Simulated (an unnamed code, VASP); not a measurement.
# NaTiBr3 in two plane-wave programs

One calculation is typed for both programs; each brings its own data sets. How far apart do they land? The cell is generated by rule, not measured, and may not be a known phase. The cell is taken from a series of runs on this material, whose earlier steps may have relaxed, scaled, displaced or heated it; both programs get it as it stands.

Program: the unnamed code. Level of theory: plane waves, with VASP 6.6.1 beside it; PBEsol. Results are calculated unless marked as measured.

The structure was built from a prototype and need not be the compound's stable phase.

### 1. Set-up

Symmetry: Pm-3m, No. 221, cubic system. The conventional cell has a = 5.465 Å, b = 5.465 Å, c = 5.465 Å, α = 90.00°, β = 90.00°, γ = 90.00°. Nearest to Na lie 12 Br at 3.86 Å. Nearest to Ti lie 6 Br at 2.73 Å. Nearest to Br lie 2 Ti at 2.73 Å. Farther neighbours and most contacts between anions are not listed.

### 2. The unnamed code: relaxation of cell and atoms, PBEsol

The unnamed code runs on its default PAW (the set named soft_2) files.

The relaxed volume is the usual yardstick between codes: in a stiff, nearly cubic crystal its relative difference is about their pressure difference at one cell divided by the bulk modulus.

The input, input.yaml:

```yaml
crystal:
  lattice:
    - [5.4648, 0.0, 0.0]
    - [0.0, 5.4648, 0.0]
    - [0.0, 0.0, 5.4648]
  atoms:
    - { symbol: Na, position: [0.0, 0.0, 0.0] }
    - { symbol: Ti, position: [0.5, 0.5, 0.5] }
    - { symbol: Br, position: [0.5, 0.5, 0.0] }
    - { symbol: Br, position: [0.5, 0.0, 0.5] }
    - { symbol: Br, position: [0.0, 0.5, 0.5] }
kpoints:
  mp_grid: { grid: [4, 4, 4] }
hamiltonian:
  xc: pbesol
scf:
  occupations: { method: fermi_dirac, width: 0.02 }
relax:
  f_tol: 0.01
  max_steps: 80
  cell: {}
```

Command:

```sh
$ dft run input.yaml --threads 4 --pin off --max-ram 9216MiB --backend cpu --events-out ev --progress --plain --runs-dir out
```

Numbers of over 12 decimals in the logs are rounded to 6 here.

Output:

```text
Engine: dft, x86_64-unknown-linux-gnu
Pseudopotentials: kind: paw
Pseudopotential: Na, paw, valence charge 9, recommended cutoff 420 eV (normal), Na.paw
Pseudopotential: Ti, paw, valence charge 12, recommended cutoff 420 eV (normal), Ti.paw
Pseudopotential: Br, paw, valence charge 7, recommended cutoff 420 eV (normal), Br.paw
Functional definition: PBEsol
  exchange = pbesol_x
  correlation = pbesol_c
Crystal: 5 atoms, lattice volume = 163.201 Å³
Basis set: ecut = 420 eV, 3191 PW (Γ), exchange–correlation on 80×80×80 points (8 copies of the dense FFT grid, shifted against one another)
Bands: 26, of which v1, the nominal top of the filled ones, is band 21 counted from 1 (20 counted from 0)
Symmetry: 48 space group operations
Space group: Pm-3m (ITA 221), of the structure as read, at distance tolerance 5.5e-5 Å
k-points: 10 of 64
Non-local potential: Na, projectors of the file, l = 0: 3, l = 1: 2, l = 2: 1
Non-local potential: Ti, projectors of the file, l = 0: 3, l = 1: 2, l = 2: 3, l = 3: 1
Non-local potential: Br, projectors of the file, l = 0: 2, l = 1: 2, l = 2: 2
PAW form: soft (Blöchl's): semilocal exchange-correlation on the pseudo side does not see the compensation charge
PAW frozen core: Na, regenerated for the run's functional, and the local potential with it (the file was generated under x = pbe(κ = 0.804, μ = 0.219515), c = pbe(β = 0.066725))
PAW frozen core: Ti, regenerated for the run's functional, and the local potential with it (the file was generated under x = pbe(κ = 0.804, μ = 0.219515), c = pbe(β = 0.066725))
PAW frozen core: Br, regenerated for the run's functional, and the local potential with it (the file was generated under x = pbe(κ = 0.804, μ = 0.219515), c = pbe(β = 0.066725))
PAW one-centre angular grid: Na, 110 points (default); XC on 64 Gauss nodes
PAW one-centre angular grid: Ti, 590 points (default); XC on 64 Gauss nodes
PAW one-centre angular grid: Br, 110 points (default); XC on 64 Gauss nodes
Initial density: superposition of atomic densities (neutral atoms: chi_scale 0, normalization atom), corrected by the library's trained network
Initial wavefunctions: pseudopotential atomic-orbital guess
Functional: x = pbesol(κ = 0.804, μ = 0.123457), c = pbesol(β = 0.046)
SCF iter   1: F=—  HF=-12163.701013 eV  |F-HF|=—  |Δ(HF+E_count)|=         —  Δρ=2.92e-3  dr2=3.11e-2  ethr=1.77e-3  ⟨swp⟩=7.0  Hψ=1286  notcnv=0
preconditioner: auto → LDOS  [metal: Δε(μ)=0.082 eV  Ē_g=4.922 eV  σ=0.020 eV  W_gap=0.50  n_scr=26 (ndim 8)  ℏωp=13.0 eV  f_vac=0.135  D(μ)=4.71/eV (n_scr^D=26)  β→1.0]
SCF iter   2: F=—  HF=-12163.696093 eV  |F-HF|=—  |Δ(HF+E_count)|=   4.92e-3  Δρ=1.97e-3  dr2=7.65e-3  ethr=7.40e-5  ⟨swp⟩=8.1  Hψ=2494  notcnv=0  defer=14
automatic band count: the SCF goes on with 31 bands, as 26 were too few: the levels above may hold too much charge
SCF iter   3: F=—  HF=-12163.694832 eV  |F-HF|=—  |Δ(HF+E_count)|=   1.26e-3  Δρ=1.04e-3  dr2=1.97e-3  ethr=1.82e-5  ⟨swp⟩=2.0  Hψ=671  notcnv=0  defer=18
SCF iter   4: F=—  HF=-12163.694246 eV  |F-HF|=—  |Δ(HF+E_count)|=   5.86e-4  Δρ=3.08e-4  dr2=1.69e-4  ethr=4.70e-6  ⟨swp⟩=2.0  Hψ=560  notcnv=0  defer=18
SCF iter   5: F=—  HF=-12163.694243 eV  |F-HF|=—  |Δ(HF+E_count)|=   3.45e-6  Δρ=1.49e-4  dr2=4.15e-5  ethr=4.03e-7  ⟨swp⟩=2.0  Hψ=404  notcnv=0  defer=18
SCF iter   6: F=—  HF=-12163.694118 eV  |F-HF|=—  |Δ(HF+E_count)|=   1.25e-4  Δρ=1.65e-5  dr2=4.97e-7  ethr=9.88e-8  ⟨swp⟩=2.4  Hψ=495  notcnv=0  defer=18
SCF iter   7: F=—  HF=-12163.694118 eV  |F-HF|=—  |Δ(HF+E_count)|=   5.10e-7  Δρ=5.91e-6  dr2=1.19e-7  ethr=2.38e-10  ⟨swp⟩=5.0  Hψ=1043  notcnv=0
SCF iter   8: F=-12163.694118 eV  HF=-12163.694118 eV  |F-HF|=7.82e-10  |Δ(HF+E_count)|=   1.91e-9  Δρ=9.85e-7  dr2=2.36e-9  ethr=2.38e-10  ⟨swp⟩=4.0  Hψ=884  notcnv=0
SCF 1 converged in 8 iterations: F = -12163.694118 eV  dr2 = 2.36e-9
  greatest PAW one-centre occupation: 0.999 electrons in one spin orbital (limit 2), on the Na atom at site 0 (counted from 0), in its partial waves of l = 0
relax step   1: F+E_penalty+E_count = -12163.69411837 eV  Δ(F+E_penalty+E_count) = +0.000e0 eV  max|allowed force component| = 1.150e-28 eV/Å  Δτ_max = 0.0000 Å  P = -4.623 GPa  Ω = 163.201 Å³  (8 SCF iters, dr2 threshold 1.00e-7 eV, accepted)
[...]
relax step   3: F+E_penalty+E_count = -12164.16934426 eV  Δ(F+E_penalty+E_count) = -6.237e-2 eV  max|allowed force component| = 4.255e-29 eV/Å  Δτ_max = 0.0000 Å  P = +1.532 GPa  Ω = 129.878 Å³  energy of the carried Pulay correction = +2.362e-3 eV  (8 SCF iters, dr2 threshold 5.00e-7 eV, accepted)
[...]
relax step   4: F+E_penalty+E_count = -12164.19120122 eV  Δ(F+E_penalty+E_count) = -2.186e-2 eV  max|allowed force component| = 4.792e-30 eV/Å  Δτ_max = 0.0000 Å  P = -0.095 GPa  Ω = 135.063 Å³  energy of the carried Pulay correction = +1.960e-3 eV  (7 SCF iters, dr2 threshold 5.00e-7 eV, accepted)
[...]
relax step   5: F+E_penalty+E_count = -12164.19132688 eV  Δ(F+E_penalty+E_count) = -1.257e-4 eV  max|allowed force component| = 1.767e-29 eV/Å  Δτ_max = 0.0000 Å  P = -0.003 GPa  Ω = 134.735 Å³  energy of the carried Pulay correction = +1.985e-3 eV  (6 SCF iters, dr2 threshold 2.27e-8 eV, accepted)
[...]
relax step   6: F+E_penalty+E_count = -12164.18856834 eV  Δ(F+E_penalty+E_count) = +2.759e-3 eV  max|allowed force component| = 1.394e-29 eV/Å  Δτ_max = 0.0000 Å  P = +0.001 GPa  Ω = 134.735 Å³  stress off target by 1.08e-3 GPa  SCF on the basis re-selected at this cell (its energy is not comparable with the rows above)  (7 SCF iters)
basis re-selected at this cell: Δ(F+E_penalty+E_count) = +2.759e-3 eV, ΔP = +0.004 GPa vs the last step (what re-selecting the basis moved, of the pressure what is left beyond the Pulay correction that the steps carried, after the strain that the cell walked since its last selection, with what the two solves' SCF thresholds leave and, on support functions, any second-order correction that the steps lacked; it is no measure of the basis error at this ecutwfc). The dense FFT grid was sized anew with the basis: this SCF ran on 36×36×36 points, the steps before it on 40×40×40, so part of this shift can come from that change (see relax.cell in the input reference). [rest of the remark cut]
SCF converged after 7 iterations
Free energy (F): -12164.188568 eV
Harris-Foulkes:  -12164.188568 eV  (|F-HF|=0.00e0)
Internal energy: -12164.182076 eV  (E = F + TS)
E sigma→0 (E₀):  -12164.185322 eV
Entropy (-TS):   -0.006492 eV (-1.298 meV/atom)
Fermi energy:    6.597947 eV
--- Per-component energies (eV) ---
  E_band       = -502.068765
  E_kinetic    = 796.698806
  E_local      = -3394.798327  (includes V_loc(G=0)·N_el)
  E_nonlocal   = 340.088804
  E_hartree    = 1243.172777
  E_xc         = -920.643400
  E_vxc        = -483.947531  (∫ρ·V_xc dr)
  E_paw        = -7885.914475  (= ΣΔE_a)
  E_vpaw       = -246.456050  (= ΣTr[D̂ρ^β])
  E_aug_tail   = 0.000016  (compensation charges beyond the density's cutoff)
  E_ewald      = -2343.257165
  E_core_change = 0.470889  (= ΣΔE_core)
  E_smearing   = -0.006492  (= −TS)
  E_closure    = 0.000000  (closes the sum)
  Σ components = -12164.188568   (vs F -12164.188568, Δ=0.00e0)
--- Forces (eV/Å), atoms counted from 1 ---
  atom   1  Na     0.00000000     0.00000000     0.00000000
  atom   2  Ti     0.00000000    -0.00000000     0.00000000
  atom   3  Br    -0.00000000    -0.00000000     0.00000000
  atom   4  Br     0.00000000     0.00000000    -0.00000000
  atom   5  Br    -0.00000000     0.00000000     0.00000000
  max |Σ_I F_I| component: 1.45e-29 eV/Å
--- Stress (GPa, compression-positive) ---
        0.001085      -0.000000      -0.000000
       -0.000000       0.001085       0.000000
       -0.000000       0.000000       0.001085
  P = ⅓ Tr σ = 0.0011 GPa (0.011 kbar)
--- Relaxed structure (5 steps of the walk, 5 accepted, 1 SCFs on fresh bases) ---
  F+E_penalty+E_count = -12164.18856834 eV   max|allowed force component| = 1.394e-29 eV/Å   (the final SCF, on the basis selected at the relaxed cell)
  cell:  # Å, volume = 134.7355 Å³
    - [5.126575, 0, 0]
    - [0, 5.126575, 0.0]
    - [0, 0.0, 5.126575]
  atoms:
    - { symbol: Na, position: [0, 0, 0] }
    - { symbol: Ti, position: [0.5, 0.500000, 0.500000] }
    - { symbol: Br, position: [0.5, 0.500000, 0] }
    - { symbol: Br, position: [0.5, 0, 0.500000] }
    - { symbol: Br, position: [0, 0.500000, 0.500000] }
```

Elapsed: 2.8 s, on 4 threads of AMD EPYC 9R45 (Zen 5), shared host; peak memory 0.56 GiB.

(Continued in part 2 of 2.)

[Lines on the potential files, build, host, timing and source positions are cut from VASP's logs without a mark.]

[Logs are printed without paths, hosts, clocks, repeated set-up lines and the standing remarks that a program may print on its own settings, such as how far it seeks lower states.]

[Hosts, paths, dates, database ids (printed as entryN), source tags and the programs' standing remarks are cut or masked in the printed files.]

[VASP runs that did not converge can be left out without a line of their own.]
